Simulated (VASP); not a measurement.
GaF:

```xyz
2
Lattice="0.0000 2.5770 2.5770 2.5770 0.0000 2.5770 2.5770 2.5770 0.0000" Properties=species:S:1:pos:R:3 pbc="T T T"
Ga    1.2885    1.2885    1.2885
F     0.0000    0.0000    0.0000
```

The cell was built by a generator and needn't be a form met in nature.

```yaml
Program: VASP 6.6.1
Task: relaxation of cell and atoms
Functional: PBE0
Potentials_or_basis: VASP PAW PBE potentials, release 64 (Ga_d, F)
Cutoff: 600 eV
k_mesh: 5 × 5 × 5
Occupations: fermi-dirac, width 0.05 eV
Spin: no spin polarisation
```

At the start: pressure 14.3 GPa; volume 17.11 Å³/atom.

**Question.** How do energy, volume and symmetry change on relaxing?

**Answer.** Over 9 steps the energy falls by 197.3 meV/atom and the volume is 22.73 Å³/atom (+32.8 %); space group F-43m (No. 216, to 0.05 Å).

Step by step:
| step | energy change (eV) | largest force (eV/Å) | pressure (GPa) | volume (Å³) |
| --- | --- | --- | --- | --- |
| 1 | 0.0000 | 0.0000 | 14.25 | 34.23 |
| 2 | -0.3730 | 0.0000 | 2.29 | 42.33 |
| 3 | -0.3921 | 0.0000 | -0.78 | 46.55 |
| 4 | -0.3947 | 0.0000 | 0.08 | 45.37 |
| 5 | -0.3946 | 0.0000 | -0.18 | 45.61 |
| 6 | -0.3947 | 0.0000 | 0.05 | 45.43 |
| 7 | -0.3947 | 0.0000 | -0.08 | 45.47 |
| 8 | -0.3947 | 0.0000 | 0.04 | 45.44 |
| 9 | -0.3947 | 0.0000 | -0.03 | 45.45 |

Final structure:
```xyz
2
Lattice="0.0000 2.8326 2.8326 2.8326 0.0000 2.8326 2.8326 2.8326 0.0000" Properties=species:S:1:pos:R:3 pbc="T T T"
Ga    1.4163    1.4163    1.4163
F     0.0000    0.0000    0.0000
```

Caveat: the k mesh is coarse (spacing up to 0.42 Å⁻¹), so the values aren't converged, least of all with exact exchange; the volume moved by over 15 % at a fixed basis, so the end points are rough; the PAW data sets were made with another functional, which shifts forces and pressure a little.

Run time: the PBE0 cell relaxation behind this (2 atoms in its input) took 40 min (wall time) on one MPI rank of Intel Xeon 6975P-C (Granite Rapids). Command: `mpirun -np 1 vasp_std > vasp.out`. The host was shared, so the time is rough.
